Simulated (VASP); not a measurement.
```
K2S
1.0
    0.00000     3.68948     3.68948
    3.68948     0.00000     3.68948
    3.68948     3.68948     0.00000
K S
2 1
Direct
  0.25000   0.25000   0.25000
  0.75000   0.75000   0.75000
  0.00000   0.00000   0.00000
```

Calculation: SCAN meta-GGA, VASP's PBE PAW potentials (set 64) (plane waves; VASP). Run with 520 eV cut-off, 6×6×6 Γ-centred mesh, tetrahedra with Blöchl corrections, potentials K_sv S.

Q: Tabulate the total density of states (states/eV per cell) against energy (eV; zero at the valence-band maximum or, without a gap, the Fermi level).

A: 
```
E (eV) | DOS (states/eV)
    -9.94 | ######## 5.00
    -9.70 |  0.02
    -9.34 |  0.00
    -9.11 |  0.00
    -8.87 |  0.00
    -8.63 |  0.00
    -8.27 |  0.00
    -8.03 |  0.00
    -7.79 |  0.00
    -7.43 |  0.00
    -7.19 |  0.00
    -6.95 |  0.00
    -6.71 |  0.00
    -6.35 |  0.00
    -6.11 |  0.00
    -5.87 |  0.00
    -5.51 |  0.00
    -5.27 |  0.00
    -5.03 |  0.00
    -4.79 |  0.00
    -4.43 |  0.00
    -4.19 |  0.00
    -3.95 |  0.00
    -3.59 |  0.00
    -3.35 |  0.00
    -3.11 |  0.00
    -2.87 |  0.00
    -2.51 |  0.00
    -2.27 |  0.00
    -2.04 |  0.00
    -1.68 |  0.00
    -1.44 |  0.00
    -1.20 |  0.00
    -0.84 |  0.00
    -0.60 | ########### 6.91
    -0.36 | ## 1.48
    -0.12 | ############################## 18.0
     0.24 |  0.00
     0.48 |  0.00
     0.72 |  0.00
     1.08 |  0.00
     1.32 |  0.00
     1.56 |  0.00
     1.80 |  0.00
     2.16 |  0.00
     2.40 |  0.00
     2.64 |  0.00
     3.00 |  0.04
     3.24 |  0.14
     3.48 |  0.23
     3.72 | # 0.49
     4.08 | ###### 3.82
     4.32 | #### 2.29
     4.56 | # 0.44
     4.92 |  0.00
     5.15 |  0.00
     5.39 |  0.00
     5.63 | # 0.64
     5.99 | ######### 5.20
     6.23 | #### 2.62
```
Within 2 eV below the valence-band maximum the largest weight inside VASP's projection spheres is S p.

The compound is K2S in the antifluorite structure. It was relaxed first.
